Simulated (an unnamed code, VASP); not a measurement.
# Cross-check of Al5Ga11O24 (amorphous (Al0.31Ga0.69)2O3) between VASP and the unnamed code, part 4 of 4

Wanted: the spread between two codes on one cell, functional and k mesh. Of the first pair: The structure shown is the start of the unnamed-code relaxation below; VASP solves that cell, so the two are compared at the walk's first step.

VASP 6.6.1 and the unnamed code.

So far. Step 6 (VASP: single point, PBE, start cell, pair 2): The run ends at a pressure of -1.20 GPa, with forces up to 0.22 eV/Å.

### Step 9. VASP: single point, PBE, pair 3

Level of this step: PBE; plane waves and PAW (Al, Ga_d, O) (VASP).

The same cell, functional, mesh and smearing now go to VASP, with its own data sets.

Contents of INCAR:

```
SYSTEM = Al5Ga11O24
PREC = Accurate
ENCUT = 520
EDIFF = 1E-06
NELM = 120
ISMEAR = -1
SIGMA = 0.025
LREAL = Auto
ALGO = Normal
GGA = PE
NBANDS = 360
LORBIT = 11
LWAVE = .FALSE.
LCHARG = .FALSE.
ISIF = 2
LASPH = .TRUE.
GGA_COMPAT = .FALSE.
EFERMI = MIDGAP
NCORE = 2
```

Contents of POSCAR:

```
Al5Ga11O24
1.0
    9.9203100000      0.0000000000      0.0000000000
    0.0000000000      9.9203100000      0.0000000000
    0.0000000000      0.0000000000      9.9203100000
Al Ga O
10 22 48
Direct
    0.7103100000      0.4138700000      0.0969400000
    0.6189200000      0.6798700000      0.6413200000
    0.3882900000      0.3597200000      0.7589500000
    0.8689200000      0.1742400000      0.2399900000
    0.4265400000      0.9000500000      0.7286100000
    0.3779300000      0.9609600000      0.0615100000
    0.0136200000      0.2187700000      0.7038900000
    0.5772300000      0.1500800000      0.2747500000
    0.1982000000      0.4047500000      0.5202200000
    0.9137000000      0.3890100000      0.4620800000
    0.4248300000      0.5980400000      0.9853900000
    0.6178200000      0.6856400000      0.1715500000
    0.9735100000      0.9637100000      0.4571100000
    0.8138400000      0.6787700000      0.3923200000
    0.0865100000      0.4354500000      0.2160300000
    0.9007200000      0.0137300000      0.9344100000
    0.5599100000      0.1554500000      0.9482400000
    0.7362800000      0.1346100000      0.5358800000
    0.2043200000      0.6998700000      0.1881400000
    0.9988400000      0.4241900000      0.9073000000
    0.0808100000      0.6910800000      0.4893000000
    0.4138500000      0.1387000000      0.5229600000
    0.4017000000      0.6789100000      0.4346400000
    0.2217400000      0.2411600000      0.9626200000
    0.0874800000      0.9942700000      0.1413200000
    0.9258300000      0.6816000000      0.0296300000
    0.6289600000      0.8582900000      0.9339500000
    0.5776800000      0.3917300000      0.5174600000
    0.5688700000      0.9011700000      0.4476300000
    0.2066500000      0.6320300000      0.7798600000
    0.7169400000      0.3976400000      0.7903300000
    0.1582900000      0.9470000000      0.7231200000
    0.9973900000      0.8667000000      0.0108700000
    0.5587400000      0.3325900000      0.6989400000
    0.5208700000      0.7626800000      0.3115000000
    0.7389500000      0.0707100000      0.3513000000
    0.5700600000      0.7892000000      0.7733500000
    0.0323200000      0.6194900000      0.1802400000
    0.0222600000      0.0660400000      0.3099400000
    0.2832500000      0.5687500000      0.0922200000
    0.7059300000      0.2647300000      0.2002200000
    0.2330200000      0.0831800000      0.0489300000
    0.3299400000      0.3090000000      0.5931500000
    0.1520800000      0.3125900000      0.7997000000
    0.2434200000      0.8752300000      0.1563900000
    0.9359100000      0.1189300000      0.0819900000
    0.9539400000      0.8006700000      0.3663100000
    0.0705900000      0.8575400000      0.5868100000
    0.0469800000      0.6056500000      0.8720600000
    0.7480700000      0.7666000000      0.0536900000
    0.7583000000      0.3256600000      0.5220500000
    0.9393800000      0.3353100000      0.2948700000
    0.8896300000      0.3157900000      0.7902200000
    0.5832600000      0.0501000000      0.5992100000
    0.3696300000      0.5350900000      0.8144400000
    0.0470300000      0.3165500000      0.5555100000
    0.0402500000      0.0654800000      0.8073600000
    0.4557800000      0.9940000000      0.8889900000
    0.4448900000      0.8077200000      0.5666800000
    0.5696200000      0.5271300000      0.0753400000
    0.7217500000      0.5643400000      0.7220300000
    0.7110900000      0.7813700000      0.5166500000
    0.1891700000      0.5703700000      0.6019400000
    0.9348800000      0.5636600000      0.4836500000
    0.5137800000      0.0788100000      0.1191200000
    0.3137400000      0.0331700000      0.6533400000
    0.7198700000      0.0213200000      0.8976400000
    0.9091500000      0.0912100000      0.5852500000
    0.7336700000      0.5688400000      0.2691600000
    0.6687100000      0.3093400000      0.9490000000
    0.4789300000      0.7853300000      0.0395200000
    0.5192700000      0.5645700000      0.5273500000
    0.8507000000      0.4960500000      0.0116300000
    0.4558500000      0.0308300000      0.3675200000
    0.2314200000      0.7036700000      0.3750700000
    0.4000400000      0.2710600000      0.9131000000
    0.1002700000      0.3512200000      0.0526100000
    0.5103900000      0.2687800000      0.3996600000
    0.2682800000      0.8113800000      0.7961700000
    0.2108000000      0.4260100000      0.3485200000
```

Contents of KPOINTS:

```
Automatic mesh
0
Gamma
1 1 1
0 0 0
```

The projector-augmented-wave data sets are Al, Ga_d and O (PBE family, release 64).

On the command line:

```
> mpirun -np 8 vasp_gam
```

Numbers of over 12 decimals in the logs are rounded to 6 here.

The log of the run:

```text
[... set-up lines as in an earlier step ...]
 entering main loop
       N       E                     dE             d eps       ncg     rms          rms(c)
DAV:   1     0.164756983805E+05    0.16476E+05   -0.22324E+05   728   0.304E+03
DAV:   2     0.399564548683E+04   -0.12480E+05   -0.11810E+05   720   0.932E+02
DAV:   3     0.623506889270E+01   -0.39894E+04   -0.37384E+04   952   0.370E+02
DAV:   4    -0.550320197087E+03   -0.55656E+03   -0.54731E+03   936   0.147E+02
[...]
DAV:  19    -0.502518050334E+03   -0.83695E-06   -0.18782E-05   856   0.281E-02    0.335E-03
DAV:  20    -0.502518051764E+03   -0.14294E-05   -0.18488E-05   784   0.143E-02    0.229E-03
DAV:  21    -0.502518051751E+03    0.12718E-07   -0.21675E-06   552   0.117E-02
   1 F= -.50251805E+03 E0= -.50251805E+03  d E =-.169688E-18
```

Parts of OUTCAR (step 9):

```text
  Total       12.2755771      3.9664508     25.3990382      1.7777105     -5.1368704     11.6447389
  in kB       20.1454405      6.5093394     41.6823430      2.9173994     -8.4301143     19.1101725
  external PRESSURE =      22.7790410 kB  Pullay stress =       0.0000000 kB

 POSITION                                       TOTAL-FORCE (eV/Angst)
 -----------------------------------------------------------------------------------
      7.04650      4.10572      0.96167        -0.011632     -0.105520     -0.040847
      6.13988      6.74452      6.36209        -0.047410      0.156215     -0.047334
      3.85196      3.56853      7.52902         0.012520     -0.104262      0.039213
      8.61996      1.72851      2.38078        -0.060428     -0.019736      0.010281
      4.23141      8.92878      7.22804         0.132076      0.001432      0.033321
      3.74918      9.53302      0.61020        -0.032251     -0.076850      0.005062
      0.13511      2.17027      6.98281        -0.098694      0.065475      0.032922
      5.72630      1.48884      2.72561         0.072686      0.035292     -0.053302
      1.96621      4.01525      5.16074         0.092583     -0.100690      0.031658
      9.06419      3.85910      4.58398         0.036033     -0.062271     -0.054321
      4.21445      5.93274      9.77537         0.027428      0.019744      0.164554
      6.12897      6.80176      1.70183        -0.012285     -0.047535     -0.128963
      9.65752      9.56030      4.53467         0.018592      0.086948      0.043496
      8.07355      6.73361      3.89194        -0.006625      0.005645      0.018970
[...]
-----------------------------------------------------------------------------------
    total drift:                                0.012778      0.029835      0.002512

  FREE ENERGIE OF THE ION-ELECTRON SYSTEM (eV)
  ---------------------------------------------------
  free  energy   TOTEN  =      -502.5180517509 eV

  energy  without entropy=     -502.5180517509  energy(sigma->0) =     -502.51805175

[... 1 part as in an earlier step ...]

[... 2 further parts left out ...]
[key lines of the parts left out:]
E-fermi :   3.7089
```

The run ends at a pressure of 2.28 GPa, with forces up to 0.24 eV/Å.

### Step 10. Differences

Compared:

```
              quantity  unnamed  VASP  difference
gap on the k mesh (eV)   2.224  2.200      +0.024
```

Forces on 10 of the 80 atoms, those with the largest forces and the largest differences (eV/Å; atoms numbered as in POSCAR):

```
atom         unnamed x, y, z            VASP x, y, z
 Al2   -0.039, 0.140, -0.050   -0.047, 0.156, -0.047
Ga11     0.035, 0.047, 0.159     0.027, 0.020, 0.165
Ga12   0.012, -0.073, -0.152  -0.012, -0.048, -0.129
Ga20   0.105, -0.146, -0.026   0.101, -0.150, -0.028
Ga22     0.110, 0.028, 0.075     0.056, 0.049, 0.092
Ga28   0.083, -0.166, -0.004   0.064, -0.147, -0.031
 O33  -0.095, -0.176, -0.073  -0.086, -0.205, -0.089
 O59  -0.106, -0.011, -0.063   -0.124, -0.011, 0.010
 O61    0.155, 0.043, -0.042    0.157, 0.045, -0.046
 O69     0.024, 0.081, 0.142     0.034, 0.021, 0.142
```

The forces differ by 22 meV/Å r.m.s., which is 34.8 % of the r.m.s. force of 0.063 eV/Å (both taken over all components). A gap on the mesh is an upper bound, since the band edges may lie between its points.

### Step 11. Results

```json
{
  "r.m.s. force difference (single point, PBE, start cell, pair 1)": "22 meV/Å",
  "r.m.s. force difference (single point, PBE, start cell, pair 2)": "21 meV/Å",
  "r.m.s. force difference (single point, PBE, pair 3)": "22 meV/Å"
}
```

What this shows: The r.m.s. force difference is 22 meV/Å (single point, PBE, pair 3), beyond the 12 meV/Å picked in this series as the mark of a large difference. What causes the difference of the single point, PBE, start cell, pair 1 pair stays open here. What causes the difference of the single point, PBE, start cell, pair 2 pair stays open here. What causes the difference of the single point, PBE, pair 3 pair stays open here. 8 further pairs of this series are not shown here. Such differences can come from data sets, numerical settings and the points named under the comparisons, not from the functional's error against experiment.

[Lines on the potential files, build, host, timing and source positions are cut from VASP's logs without a mark.]

[Logs are printed without paths, hosts, clocks, repeated set-up lines and the standing remarks that a program may print on its own settings, such as how far it seeks lower states.]

[Hosts, paths, dates, database ids (printed as entryN), source tags and the programs' standing remarks are cut or masked in the printed files.]

[VASP runs that did not converge can be left out without a line of their own.]
